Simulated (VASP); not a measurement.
# Ca3PbO (Pm-3m) in VASP: further runs

Runs on Ca3PbO. Level: r2SCAN. Tasks: single point.

Everything below comes from runs of VASP 6.6.1. Logs are shortened: lines on timing, memory, paths and dates and some standing lists are left out, and cuts for length are marked.

## Step 1: The cell of the first run

It takes space group Pm-3m (No. 221, cubic). Conventional cell: a = 4.813 Å, b = 4.813 Å, c = 4.813 Å, α = 90.00°, β = 90.00°, γ = 90.00°. Within 4.5 Å of Pb (site symmetry m-3m) lie 12 Ca at 3.40 Å and 8 O at 4.17 Å. O (site symmetry m-3m) has 6 Ca at 2.41 Å within 3.2 Å. Ca (site symmetry 4/mmm) has 2 O at 2.41 Å within 3.2 Å.

## Step 2: Single point, r2SCAN

Contents of POSCAR:

```
Ca3PbO
1.0
    4.8125626873      0.0000000000      0.0000000000
    0.0000000000      4.8125626873      0.0000000000
    0.0000000000      0.0000000000      4.8125626873
Pb O Ca
1 1 3
Direct
    0.0000000000      0.0000000000      0.0000000000
    0.5000000000      0.5000000000      0.5000000000
    0.5000000000      0.5000000000      0.0000000000
    0.0000000000      0.5000000000      0.5000000000
    0.5000000000      0.0000000000      0.5000000000
```

Contents of INCAR.step1:

```
SYSTEM = Ca3PbO
  PREC = Accurate
  ENCUT = 520
  ISMEAR = 0
  SIGMA = 0.05
  LREAL = .FALSE.
  LASPH = .TRUE.
  NELM = 100
  NBANDS = 33
  GGA = PE
  ALGO = Normal
  EDIFF = 1E-4
  LWAVE = .TRUE.
  LCHARG = .FALSE.
```

Contents of INCAR.step2:

```
SYSTEM = Ca3PbO
  PREC = Accurate
  ENCUT = 520
  EDIFF = 1E-6
  ISMEAR = 0
  SIGMA = 0.05
  LREAL = .FALSE.
  LASPH = .TRUE.
  NELM = 100
  ALGO = Normal
  ISIF = 2
  LWAVE = .FALSE.
  LCHARG = .FALSE.
  METAGGA = R2SCAN
  LMIXTAU = .TRUE.
  NBANDS = 33
  ISTART = 1
```

Contents of KPOINTS:

```
Automatic mesh
0
G
  4 4 4
  0 0 0
```

Potentials or basis: VASP PAW PBE potentials, release 64 (Pb_d, O, Ca_sv).

Launch:

```bash
> cat potpaw_PBE.64/Pb_d/POTCAR potpaw_PBE.64/O/POTCAR potpaw_PBE.64/Ca_sv/POTCAR > POTCAR
> cp INCAR.step1 INCAR
> mpirun -np 1 vasp_std > vasp.out
> cp INCAR.step2 INCAR
> mpirun -np 1 vasp_std > vasp.out
```

OUTCAR:

```text
SYSTEM = Ca3PbO
   PREC = Accurate
   ENCUT = 520
   EDIFF = 1E-6
   ISMEAR = 0
   LREAL = .FALSE.
   LASPH = .TRUE.
   NELM = 100
   ISIF = 2
   METAGGA = R2SCAN
   ISTART = 1

 ion  position               nearest neighbor table
   1  0.000  0.000  0.000-   3 3.40   4 3.40   5 3.40   4 3.40   5 3.40   3 3.40   4 3.40   4 3.40
                             3 3.40   5 3.40   5 3.40   3 3.40
   2  0.500  0.500  0.500-   3 2.41   4 2.41   5 2.41   3 2.41   5 2.41   4 2.41
   3  0.500  0.500  0.000-   2 2.41   2 2.41   1 3.40   1 3.40   1 3.40   1 3.40
   4  0.000  0.500  0.500-   2 2.41   2 2.41   1 3.40   1 3.40   1 3.40   1 3.40
   5  0.500  0.000  0.500-   2 2.41   2 2.41   1 3.40   1 3.40   1 3.40   1 3.40

  LATTYP: Found a simple cubic cell.
 ALAT       =     4.8125626873

  Lattice vectors:

 A1 = (   4.8125626873,   0.0000000000,   0.0000000000)
 A2 = (   0.0000000000,   4.8125626873,   0.0000000000)
 A3 = (   0.0000000000,   0.0000000000,   4.8125626873)

Analysis of symmetry for initial positions (statically):
=====================================================================
 Subroutine PRICEL returns:
 Original cell was already a primitive cell.

 Routine SETGRP: Setting up the symmetry group for a
 simple cubic supercell.

 Subroutine GETGRP returns: Found 48 space group operations
 (whereof 48 operations were pure point group operations)
 out of a pool of 48 trial point group operations.

The static configuration has the point symmetry O_h .

Analysis of symmetry for dynamics (positions and initial velocities):
=====================================================================
 Subroutine PRICEL returns:
 Original cell was already a primitive cell.

 Routine SETGRP: Setting up the symmetry group for a
 simple cubic supercell.

 Subroutine GETGRP returns: Found 48 space group operations
 (whereof 48 operations were pure point group operations)
 out of a pool of 48 trial point group operations.

The dynamic configuration has the point symmetry O_h .

 Subroutine INISYM returns: Found 48 space group operations
 (whereof 48 operations are pure point group operations),
 and found     1 'primitive' translations

----------------------------------------------------------------------------------------

                                     Primitive cell

  volume of cell :     111.4626

  direct lattice vectors                    reciprocal lattice vectors
     4.812562687  0.000000000  0.000000000     0.207789501  0.000000000  0.000000000
     0.000000000  4.812562687  0.000000000     0.000000000  0.207789501  0.000000000
     0.000000000  0.000000000  4.812562687     0.000000000  0.000000000  0.207789501

  length of vectors
     4.812562687  4.812562687  4.812562687     0.207789501  0.207789501  0.207789501

  position of ions in fractional coordinates (direct lattice)
     0.000000000  0.000000000  0.000000000
     0.500000000  0.500000000  0.500000000
     0.500000000  0.500000000  0.000000000
     0.000000000  0.500000000  0.500000000
     0.500000000  0.000000000  0.500000000

  ion indices of the primitive-cell ions
   primitive index   ion index
                 1           1
                 2           2
                 3           3
                 4           4
                 5           5

----------------------------------------------------------------------------------------

 KPOINTS: Automatic mesh

Automatic generation of k-mesh.
 Grid dimensions read from file:
 generate k-points for:    4    4    4

 Generating k-lattice:

  Cartesian coordinates                     Fractional coordinates (reciprocal lattice)
     0.051947375  0.000000000  0.000000000     0.250000000  0.000000000  0.000000000
     0.000000000  0.051947375  0.000000000     0.000000000  0.250000000  0.000000000
     0.000000000  0.000000000  0.051947375     0.000000000  0.000000000  0.250000000

  Length of vectors
     0.051947375  0.051947375  0.051947375

  Shift w.r.t. Gamma in fractional coordinates (k-lattice)
     0.000000000  0.000000000  0.000000000

 Subroutine IBZKPT returns following result:
 ===========================================

 Found     10 irreducible k-points:

 Following reciprocal coordinates:
            Coordinates               Weight
  0.000000  0.000000  0.000000      1.000000
  0.250000  0.000000  0.000000      6.000000
  0.500000  0.000000  0.000000      3.000000
  0.250000  0.250000  0.000000     12.000000
  0.500000  0.250000  0.000000     12.000000
  0.500000  0.500000  0.000000      3.000000
  0.250000  0.250000  0.250000      8.000000
  0.500000  0.250000  0.250000     12.000000
  0.500000  0.500000  0.250000      6.000000
  0.500000  0.500000  0.500000      1.000000
   k-points           NKPTS =     10   k-points in BZ     NKDIM =     10   number of bands    NBANDS=     33
   number of dos      NEDOS =    301   number of ions     NIONS =      5
   total plane-waves  NPLWV =  46656
   dimension x,y,z NGX =    36 NGY =   36 NGZ =   36
   dimension x,y,z NGXF=    72 NGYF=   72 NGZF=   72
   ions per type =               1   1   3
   NGX,Y,Z   is equivalent  to a cutoff of  12.44, 12.44, 12.44 a.u.
   NGXF,Y,Z  is equivalent  to a cutoff of  24.87, 24.87, 24.87 a.u.
 SYSTEM =  Ca3PbO
   PREC   = accura    normal or accurate (medium, high low for compatibility)
   ISTART =      1    job   : 0-new  1-cont  2-samecut
   ICHARG =      0    charge: 1-file 2-atom 10-const
   ISPIN  =      1    spin polarized calculation?
   LNONCOLLINEAR =      F non collinear calculations
   LSORBIT =      F    spin-orbit coupling
   LASPH  =      T    aspherical Exc in radial PAW
   ENCUT  =  520.0 eV  38.22 Ry    6.18 a.u.   8.95  8.95  8.95*2*pi/ulx,y,z
   NELM   =    100;   NELMIN=  2; NELMDL=  0     # of ELM steps
   EDIFF  = 0.1E-05   stopping-criterion for ELM
   LREAL  =      F    real-space projection
   EDIFFG = 0.1E-04   stopping-criterion for IOM
   NSW    =      0    number of steps for IOM
   IBRION =     -1    ionic relax: 0-MD 1-quasi-New 2-CG
   NFREE  =      0    steps in history (QN), initial steepest desc. (CG)
   ISIF   =      2    stress and relaxation
   ISYM   =      2    0-nonsym 1-usesym 2-fastsym
   POTIM  = 0.5000    time-step for ionic-motion
   TEBEG  =    0.0;   TEEND  =   0.0 temperature during run
   PSTRESS=    0.0 pullay stress
   NELECT =      50.0000    total number of electrons
   NUPDOWN=      -1.0000    fix difference up-down
   EMIN   =  10.00;   EMAX   =-10.00  energy-range for DOS
   EFERMI =   0.00;   METHOD = LEGACY
   ISMEAR =     0;   SIGMA  =   0.05  broadening in eV -4-tet -1-fermi 0-gaus
   EFERMI_NEDOS =   21; number of points for ismear=-14 and -15
   IALGO  =     38    algorithm
   IMIX   =      4    mixing-type and parameters
     AMIX     =   0.40;   BMIX     =  1.00
     AMIX_MAG =   1.60;   BMIX_MAG =  1.00
  volume/ion in A,a.u.               =      22.29       150.44
  Fermi-wavevector in a.u.,A,eV,Ry     =   1.253204  2.368212 21.368225  1.570520
  Thomas-Fermi vector in A             =   2.387068
   LORBIT       =      0    0 simple, 1 ext, 2 COOP (PROOUT), +10 PAW based schemes
   METAGGA = R2SCAN    functional components
   LHFCALC =     F    Hartree Fock is set to
   AEXX    =    0.0000 exact exchange contribution
   IVDW    =     0    specifies the selected vdW correction
   LEPSILON=     F    determine dielectric tensor
   LRPA    =     F    only Hartree local field effects (RPA)
 non-spin polarized calculation
 Gauss-broadening in eV      SIGMA  =   0.05
  energy-cutoff  :      520.00
  volume of cell :      111.46
 maximum number of plane-waves:      3024
 NGX is ok and might be reduce to    36
   NGX = 17   NGY = 17   NGZ = 17

 number of electron      49.9999989 magnetization

 Free energy of the ion-electron system (eV)
  ---------------------------------------------------
  ext. energy  EPLUGINS =         0.00000000
  ---------------------------------------------------
  free energy    TOTEN  =       -92.10654562 eV

  energy without entropy =      -92.10645724  energy(sigma->0) =      -92.10650143

 E-fermi :   5.5465     XC(G=0): -10.3877

 val. band max:        5.4546258802   @ k =   0.0000   0.0000   0.0000
 cond. band min:       5.6333338030   @ k =   0.0000   0.0000   0.0000
 fundamental gap:      0.1787079227
 Fermi energy:         5.5464968675

 k-point     1 :       0.0000    0.0000    0.0000
  band No.  band energies     occupation
      1     -37.8313      2.00000
      2     -37.7443      2.00000
      3     -37.7443      2.00000
      4     -18.1712      2.00000
      5     -18.1712      2.00000
      6     -18.1712      2.00000
[... 25 lines left out ...]
     32       9.3111      0.00000
     33       9.3111      0.00000

 k-point     2 :       0.2500    0.0000    0.0000
  band No.  band energies     occupation
      1     -37.8200      2.00000
      2     -37.7550      2.00000
      3     -37.7441      2.00000
      4     -18.1799      2.00000
      5     -18.1408      2.00000
      6     -18.1408      2.00000
[... 25 lines left out ...]
     32       8.9107      0.00000
     33       9.6420      0.00000

 k-point     3 :       0.5000    0.0000    0.0000
  band No.  band energies     occupation
      1     -37.8021      2.00000
      2     -37.7724      2.00000
      3     -37.7440      2.00000
      4     -18.1888      2.00000
      5     -18.0997      2.00000
      6     -18.0997      2.00000
[... 25 lines left out ...]
     32       8.9108      0.00000
     33       9.0258      0.00000

 k-point     4 :       0.2500    0.2500    0.0000
  band No.  band energies     occupation
      1     -37.8100      2.00000
      2     -37.7582      2.00000
      3     -37.7502      2.00000
      4     -18.3170      2.00000
      5     -18.1081      2.00000
      6     -18.0471      2.00000
[... 169 lines left out ...]
     32       9.0935      0.00000
     33       9.3079      0.00000

 k-point     9 :       0.5000    0.5000    0.2500
  band No.  band energies     occupation
      1     -37.7723      2.00000
      2     -37.7719      2.00000
      3     -37.7719      2.00000
      4     -18.7080      2.00000
      5     -18.1344      2.00000
      6     -18.0835      2.00000
[... 25 lines left out ...]
     32       9.2292      0.00000
     33       9.5093      0.00000

 k-point    10 :       0.5000    0.5000    0.5000
  band No.  band energies     occupation
      1     -37.7718      2.00000
      2     -37.7718      2.00000
      3     -37.7718      2.00000
      4     -18.8374      2.00000
      5     -18.1309      2.00000
      6     -18.1309      2.00000
[... 25 lines left out ...]
     32       9.0809      0.00000
     33       9.7926      0.00000

------------------------ aborting loop because EDIFF is reached ----------------------------------------

  FORCE on cell =-STRESS in cart. coord.  units (eV):
  Direction    XX          YY          ZZ          XY          YZ          ZX
  --------------------------------------------------------------------------------------
  -------------------------------------------------------------------------------------
  Total        0.8830900      0.8830900      0.8830900     -0.0000000     -0.0000000      0.0000000
  in kB       12.6936455     12.6936455     12.6936455     -0.0000000     -0.0000000      0.0000000
  external PRESSURE =      12.6936455 kB  Pullay stress =       0.0000000 kB

 VOLUME and BASIS-vectors are now :
 -----------------------------------------------------------------------------
  energy-cutoff  :      520.00
  volume of cell :      111.46
      direct lattice vectors                 reciprocal lattice vectors
     4.812562687  0.000000000  0.000000000     0.207789501  0.000000000  0.000000000
     0.000000000  4.812562687  0.000000000     0.000000000  0.207789501  0.000000000
     0.000000000  0.000000000  4.812562687     0.000000000  0.000000000  0.207789501

 POSITION                                       TOTAL-FORCE (eV/Angst)
 -----------------------------------------------------------------------------------
      0.00000      0.00000      0.00000         0.000000      0.000000      0.000000
      2.40628      2.40628      2.40628         0.000000      0.000000      0.000000
      2.40628      2.40628      0.00000         0.000000      0.000000      0.000000
      0.00000      2.40628      2.40628         0.000000      0.000000      0.000000
      2.40628      0.00000      2.40628         0.000000      0.000000      0.000000
 -----------------------------------------------------------------------------------
    total drift:                                0.000000      0.000000      0.000000

  FREE ENERGIE OF THE ION-ELECTRON SYSTEM (eV)
  ---------------------------------------------------
  free  energy   TOTEN  =       -92.1065456167 eV

  energy  without entropy=      -92.1064572380  energy(sigma->0) =      -92.10650143
```

Wall time 3.2 min (1 thread of Intel Xeon 6975P-C, shared host); peak memory 0.23 GiB.

What came out:

```
Free energy            : -92.1065 eV
Pressure               : 1.3 GPa
Band gap on the k mesh : 0.18 eV, direct
```

Caveat: the PAW data sets were made with another functional, which shifts forces and pressure a little; spin-orbit coupling is left out, which moves the levels of the heavy elements.

## Step 3: Single point, r2SCAN

This run uses another cell than the first one, of 22.63 Å³/atom, 1.015 times its volume.

Changes to POSCAR since step 2:

```diff
@@ -2,5 +2,5 @@
 1.0
-    4.8125626873      0.0000000000      0.0000000000
-    0.0000000000      4.8125626873      0.0000000000
-    0.0000000000      0.0000000000      4.8125626873
+    4.8368689718      0.0000000000      0.0000000000
+    0.0000000000      4.8368689718      0.0000000000
+    0.0000000000      0.0000000000      4.8368689718
 Pb O Ca
```

Contents of INCAR.step1:

```
  PREC = Accurate
  ENCUT = 520
  ISMEAR = 0
  SIGMA = 0.05
  LREAL = False
  LASPH = True
  NELM = 80
  NBANDS = 33
  GGA = PE
  ALGO = Normal
  EDIFF = 1E-4
  LWAVE = True
  LCHARG = False
```

Contents of INCAR.step2:

```
  PREC = Accurate
  ENCUT = 520
  EDIFF = 1E-6
  ISMEAR = 0
  SIGMA = 0.05
  LREAL = False
  LASPH = True
  NELM = 80
  ALGO = Normal
  ISIF = 2
  LWAVE = False
  LCHARG = False
  METAGGA = R2SCAN
  LMIXTAU = True
  NBANDS = 33
  ISTART = 1
```

Contents of KPOINTS:

```
Automatic mesh
0
Gamma
  4 4 4
```

Potentials or basis: VASP PAW PBE potentials, release 64 (Pb_d, O, Ca_sv).

Launch:

```bash
> cat potpaw_PBE.64/Pb_d/POTCAR potpaw_PBE.64/O/POTCAR potpaw_PBE.64/Ca_sv/POTCAR > POTCAR
> cp INCAR.step1 INCAR
> mpirun -np 1 vasp_std > vasp.out
> cp INCAR.step2 INCAR
> mpirun -np 1 vasp_std > vasp.out
```

It used 130 s of CPU time on 1 thread of Intel Xeon 6975P-C, on a shared host.

It converged, with:

```yaml
Free_energy: -92.1162 eV
Pressure: 0.3 GPa
Band_gap_on_the_k_mesh: 0.20 eV, direct
```

Levels at points of the mesh, in eV from the valence-band top:
| k point | band 23 | band 24 | band 25 | band 26 | band 27 | band 28 |
| --- | --- | --- | --- | --- | --- | --- |
| (0.00, 0.00, 0.00) | 0.00 | 0.00 | 0.00 | 0.20 | 0.20 | 0.99 |
| (0.50, 0.00, 0.00) | -3.42 | -0.96 | -0.96 | 1.29 | 1.40 | 2.52 |
| (0.50, 0.50, 0.00) | -2.48 | -2.48 | -1.10 | 1.91 | 2.30 | 2.30 |
| (0.50, 0.50, 0.50) | -1.82 | -1.82 | -1.82 | 1.30 | 1.30 | 1.30 |

Caveat: the PAW data sets were made with another functional, which shifts forces and pressure a little; spin-orbit coupling is left out, which moves the levels of the heavy elements. A k mesh can miss the band edges.

[end of part 1 of 2]
